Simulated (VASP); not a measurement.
# MgSe (I4/mmm) in VASP: notebook

Runs on MgSe. Level: LDA. Tasks: single point.

Program: VASP 6.6.1. These are calculated values, not measurements. Logs are shortened: lines on timing, memory, paths and dates and some standing lists are left out, and cuts for length are marked.

## Step 1: The structure

Symmetry: I4/mmm, No. 139, tetragonal system. Conventional cell: a = 3.833 Å, b = 3.833 Å, c = 5.372 Å, α = 90.00°, β = 90.00°, γ = 90.00°. Around Se (site symmetry 4/mmm) lie 6 Mg at 2.69 to 2.71 Å. Mg (site symmetry 4/mmm) is surrounded by 6 Se at 2.69 to 2.71 Å.

The cell was built by a generator and needn't be a form met in nature.

## Step 2: Single point, LDA

INCAR

```
SYSTEM = MgSe
ALGO = Normal
EDIFF = 1E-6
ENCUT = 520
ISIF = 2
ISMEAR = 0
LASPH = .TRUE.
LCHARG = .FALSE.
LREAL = .FALSE.
LWAVE = .FALSE.
NBANDS = 16
NELM = 100
PREC = Accurate
SIGMA = 0.01
```

KPOINTS

```
k-points
0
G
  6 6 6
  0 0 0
```

POSCAR

```
MgSe
1.0
    3.8330000000      0.0000000000      0.0000000000
    0.0000000000      3.8330000000      0.0000000000
    0.0000000000      0.0000000000      5.3724876669
Se Mg
2 2
Direct
    0.0000000000      0.0000000000      0.0000000000
    0.5000000000      0.5000000000      0.5000000000
    0.5000000000      0.5000000000      0.0000000000
    0.0000000000      0.0000000000      0.5000000000
```

Potentials or basis: VASP PAW LDA potentials, release 64 (Se, Mg).

Launch:

```bash
> cat potpaw_LDA.64/Se/POTCAR potpaw_LDA.64/Mg/POTCAR > POTCAR
> mpirun -np 1 vasp_std > vasp.out
```

OUTCAR:

```text
SYSTEM = MgSe
   EDIFF = 1E-6
   ENCUT = 520
   ISIF = 2
   ISMEAR = 0
   LASPH = .TRUE.
   LREAL = .FALSE.
   NELM = 100
   PREC = Accurate

 ion  position               nearest neighbor table
   1  0.000  0.000  0.000-   4 2.69   4 2.69   3 2.71   3 2.71   3 2.71   3 2.71
   2  0.500  0.500  0.500-   3 2.69   3 2.69   4 2.71   4 2.71   4 2.71   4 2.71
   3  0.500  0.500  0.000-   2 2.69   2 2.69   1 2.71   1 2.71   1 2.71   1 2.71
   4  0.000  0.000  0.500-   1 2.69   1 2.69   2 2.71   2 2.71   2 2.71   2 2.71

  LATTYP: Found a simple tetragonal cell.
 ALAT       =     3.8330000000
 C/A-ratio  =     1.4016404036

  Lattice vectors:

 A1 = (   3.8330000000,   0.0000000000,   0.0000000000)
 A2 = (   0.0000000000,   3.8330000000,   0.0000000000)
 A3 = (   0.0000000000,   0.0000000000,   5.3724876669)

Analysis of symmetry for initial positions (statically):
=====================================================================
 Subroutine PRICEL returns following result:

  LATTYP: Found a body centered tetragonal cell.
 ALAT       =     3.8330000000
 C/A-ratio  =     1.4016404036

  Lattice vectors:

 A1 = (  -1.9165000000,  -1.9165000000,  -2.6862438334)
 A2 = (   1.9165000000,   1.9165000000,  -2.6862438334)
 A3 = (   1.9165000000,  -1.9165000000,   2.6862438334)

   2 primitive cells build up your supercell.

 Routine SETGRP: Setting up the symmetry group for a
 simple tetragonal supercell.

 Subroutine GETGRP returns: Found 16 space group operations
 (whereof 16 operations were pure point group operations)
 out of a pool of 16 trial point group operations.

The static configuration has the point symmetry D_4h.

Analysis of symmetry for dynamics (positions and initial velocities):
=====================================================================
 Subroutine PRICEL returns following result:

  LATTYP: Found a body centered tetragonal cell.
 ALAT       =     3.8330000000
 C/A-ratio  =     1.4016404036

  Lattice vectors:

 A1 = (  -1.9165000000,  -1.9165000000,  -2.6862438334)
 A2 = (   1.9165000000,   1.9165000000,  -2.6862438334)
 A3 = (   1.9165000000,  -1.9165000000,   2.6862438334)

   2 primitive cells build up your supercell.

 Routine SETGRP: Setting up the symmetry group for a
 simple tetragonal supercell.

 Subroutine GETGRP returns: Found 16 space group operations
 (whereof 16 operations were pure point group operations)
 out of a pool of 16 trial point group operations.

The dynamic configuration has the point symmetry D_4h.

 Subroutine INISYM returns: Found 16 space group operations
 (whereof 16 operations are pure point group operations),
 and found     2 'primitive' translations

----------------------------------------------------------------------------------------

                                     Primitive cell

  volume of cell :      39.4660

  direct lattice vectors                    reciprocal lattice vectors
    -1.916500000 -1.916500000 -2.686243833     0.000000000 -0.260892252 -0.186133512
     1.916500000  1.916500000 -2.686243833     0.260892252  0.000000000 -0.186133512
     1.916500000 -1.916500000  2.686243833     0.260892252 -0.260892252  0.000000000

  length of vectors
     3.815999271  3.815999271  3.815999271     0.320484713  0.320484713  0.368957360

  position of ions in fractional coordinates (direct lattice)
     0.000000000  0.000000000  0.000000000
     0.500000000  0.500000000  0.000000000

  ion indices of the primitive-cell ions
   primitive index   ion index
                 1           1
                 2           4

----------------------------------------------------------------------------------------

 KPOINTS: k-points

Automatic generation of k-mesh.
 Grid dimensions read from file:
 generate k-points for:    6    6    6

 Generating k-lattice:

  Cartesian coordinates                     Fractional coordinates (reciprocal lattice)
     0.043482042  0.000000000  0.000000000     0.166666667  0.000000000  0.000000000
     0.000000000  0.043482042  0.000000000     0.000000000  0.166666667  0.000000000
     0.000000000  0.000000000  0.031022252     0.000000000  0.000000000  0.166666667

  Length of vectors
     0.043482042  0.043482042  0.031022252

  Shift w.r.t. Gamma in fractional coordinates (k-lattice)
     0.000000000  0.000000000  0.000000000

 Subroutine IBZKPT returns following result:
 ===========================================

 Found     40 irreducible k-points:

 Following reciprocal coordinates:
            Coordinates               Weight
  0.000000  0.000000  0.000000      1.000000
  0.166667  0.000000  0.000000      4.000000
  0.333333  0.000000  0.000000      4.000000
  0.500000  0.000000  0.000000      2.000000
  0.166667  0.166667  0.000000      4.000000
  0.333333  0.166667  0.000000      8.000000
[... 16 lines left out ...]
  0.333333  0.000000  0.333333      8.000000
  0.500000  0.000000  0.333333      4.000000
 [... further k-points ...]
   k-points           NKPTS =     40   k-points in BZ     NKDIM =     40   number of bands    NBANDS=     16
   number of dos      NEDOS =    301   number of ions     NIONS =      4
   total plane-waves  NPLWV =  36000
   dimension x,y,z NGX =    30 NGY =   30 NGZ =   40
   dimension x,y,z NGXF=    60 NGYF=   60 NGZF=   80
   ions per type =               2   2
   NGX,Y,Z   is equivalent  to a cutoff of  13.01, 13.01, 12.38 a.u.
   NGXF,Y,Z  is equivalent  to a cutoff of  26.02, 26.02, 24.76 a.u.
 SYSTEM =  MgSe
   PREC   = accura    normal or accurate (medium, high low for compatibility)
   ISTART =      0    job   : 0-new  1-cont  2-samecut
   ICHARG =      2    charge: 1-file 2-atom 10-const
   ISPIN  =      1    spin polarized calculation?
   LNONCOLLINEAR =      F non collinear calculations
   LSORBIT =      F    spin-orbit coupling
   LASPH  =      T    aspherical Exc in radial PAW
   ENCUT  =  520.0 eV  38.22 Ry    6.18 a.u.   7.13  7.13  9.99*2*pi/ulx,y,z
   NELM   =    100;   NELMIN=  2; NELMDL= -5     # of ELM steps
   EDIFF  = 0.1E-05   stopping-criterion for ELM
   LREAL  =      F    real-space projection
   EDIFFG = 0.1E-04   stopping-criterion for IOM
   NSW    =      0    number of steps for IOM
   IBRION =     -1    ionic relax: 0-MD 1-quasi-New 2-CG
   NFREE  =      0    steps in history (QN), initial steepest desc. (CG)
   ISIF   =      2    stress and relaxation
   ISYM   =      2    0-nonsym 1-usesym 2-fastsym
   POTIM  = 0.5000    time-step for ionic-motion
   TEBEG  =    0.0;   TEEND  =   0.0 temperature during run
   PSTRESS=    0.0 pullay stress
   NELECT =      16.0000    total number of electrons
   NUPDOWN=      -1.0000    fix difference up-down
   EMIN   =  10.00;   EMAX   =-10.00  energy-range for DOS
   EFERMI =   0.00;   METHOD = LEGACY
   ISMEAR =     0;   SIGMA  =   0.01  broadening in eV -4-tet -1-fermi 0-gaus
   EFERMI_NEDOS =   21; number of points for ismear=-14 and -15
   IALGO  =     38    algorithm
   IMIX   =      4    mixing-type and parameters
     AMIX     =   0.40;   BMIX     =  1.00
     AMIX_MAG =   1.60;   BMIX_MAG =  1.00
  volume/ion in A,a.u.               =      19.73       133.16
  Fermi-wavevector in a.u.,A,eV,Ry     =   0.961680  1.817311 12.583048  0.924828
  Thomas-Fermi vector in A             =   2.091073
   LORBIT       =      0    0 simple, 1 ext, 2 COOP (PROOUT), +10 PAW based schemes
   GGA     = CA    functional components
   LHFCALC =     F    Hartree Fock is set to
   AEXX    =    0.0000 exact exchange contribution
   IVDW    =     0    specifies the selected vdW correction
   LEPSILON=     F    determine dielectric tensor
   LRPA    =     F    only Hartree local field effects (RPA)
 non-spin polarized calculation
 Gauss-broadening in eV      SIGMA  =   0.01
  energy-cutoff  :      520.00
  volume of cell :       78.93
 maximum number of plane-waves:      2138
 NGX is ok and might be reduce to    30
   NGX = 15   NGY = 15   NGZ = 19

 number of electron      16.0000002 magnetization

 Free energy of the ion-electron system (eV)
  ---------------------------------------------------
  ext. energy  EPLUGINS =         0.00000000
  ---------------------------------------------------
  free energy    TOTEN  =       -17.19654013 eV

  energy without entropy =      -17.19654013  energy(sigma->0) =      -17.19654013

 E-fermi :   3.4668     XC(G=0):  -9.8543

 val. band max:        3.4102220341   @ k =   0.0000   0.0000   0.0000
 cond. band min:       5.0565154344   @ k =   0.0000   0.0000   0.0000
 fundamental gap:      1.6462934003
 Fermi energy:         3.4668149968

 k-point     1 :       0.0000    0.0000    0.0000
  band No.  band energies     occupation
      1      -9.7194      2.00000
      2      -8.1724      2.00000
      3      -1.0327      2.00000
      4       1.5052      2.00000
      5       1.5052      2.00000
      6       3.3631      2.00000
[... 8 lines left out ...]
     15      13.3089      0.00000
     16      13.4474      0.00000

 k-point     2 :       0.1667    0.0000    0.0000
  band No.  band energies     occupation
      1      -9.5563      2.00000
      2      -8.1664      2.00000
      3      -0.8094      2.00000
      4       0.5517      2.00000
      5       1.6705      2.00000
      6       2.0865      2.00000
[... 8 lines left out ...]
     15      11.6114      0.00000
     16      12.8038      0.00000

 k-point     3 :       0.3333    0.0000    0.0000
  band No.  band energies     occupation
      1      -9.1220      2.00000
      2      -8.2527      2.00000
      3      -0.5175      2.00000
      4      -0.1591      2.00000
      5       0.3968      2.00000
      6       2.0169      2.00000
[... 8 lines left out ...]
     15      11.4825      0.00000
     16      11.8102      0.00000
[... 362 lines left out ...]
 k-point    23 :       0.3333    0.0000    0.3333
  band No.  band energies     occupation
      1      -8.8971      2.00000
      2      -8.4561      2.00000
      3      -1.3361      2.00000
      4      -0.7701      2.00000
      5       1.6683      2.00000
      6       2.3733      2.00000
[... 8 lines left out ...]
     15      12.0359      0.00000
     16      12.2838      0.00000

 k-point    24 :       0.5000    0.0000    0.3333
  band No.  band energies     occupation
      1      -8.5505      2.00000
      2      -8.5505      2.00000
      3      -1.5434      2.00000
      4      -1.5434      2.00000
      5       2.3498      2.00000
      6       2.3498      2.00000
[... 8 lines left out ...]
     15      12.7129      0.00000
     16      12.7129      0.00000

 [... further k-points ...]
[... 5 lines left out ...]
  --------------------------------------------------------------------------------------
  -------------------------------------------------------------------------------------
  Total       -0.5145745     -0.5145745     -0.1204843      0.0000000      0.0000000     -0.0000000
  in kB      -10.4449368    -10.4449368     -2.4456141      0.0000000      0.0000000     -0.0000000
  external PRESSURE =      -7.7784959 kB  Pullay stress =       0.0000000 kB

 VOLUME and BASIS-vectors are now :
 -----------------------------------------------------------------------------
  energy-cutoff  :      520.00
  volume of cell :       78.93
      direct lattice vectors                 reciprocal lattice vectors
     3.833000000  0.000000000  0.000000000     0.260892252  0.000000000  0.000000000
     0.000000000  3.833000000  0.000000000     0.000000000  0.260892252  0.000000000
     0.000000000  0.000000000  5.372487667     0.000000000  0.000000000  0.186133512

 POSITION                                       TOTAL-FORCE (eV/Angst)
 -----------------------------------------------------------------------------------
      0.00000      0.00000      0.00000        -0.000000     -0.000000     -0.000000
      1.91650      1.91650      2.68624         0.000000      0.000000      0.000000
      1.91650      1.91650      0.00000        -0.000000     -0.000000     -0.000000
      0.00000      0.00000      2.68624        -0.000000     -0.000000     -0.000000
 -----------------------------------------------------------------------------------
    total drift:                                0.000000     -0.000000     -0.000000

  FREE ENERGIE OF THE ION-ELECTRON SYSTEM (eV)
  ---------------------------------------------------
  free  energy   TOTEN  =       -17.1965401335 eV

  energy  without entropy=      -17.1965401335  energy(sigma->0) =      -17.19654013
```

It took 34 s on 1 thread of Intel Xeon Platinum 8259CL at 2.50GHz (Skylake/Cascade Lake), shared host; peak memory 0.18 GiB.

What came out:

| Item | Value |
| --- | --- |
| Free energy | -17.1965 eV |
| Pressure | -0.8 GPa |
| Band gap on the k mesh | 1.65 eV |

Stress tensor (GPa, compression positive):
```
-1.04  0.00  0.00
 0.00 -1.04  0.00
 0.00  0.00 -0.24
```

(Part 1 of 2 ends here.)
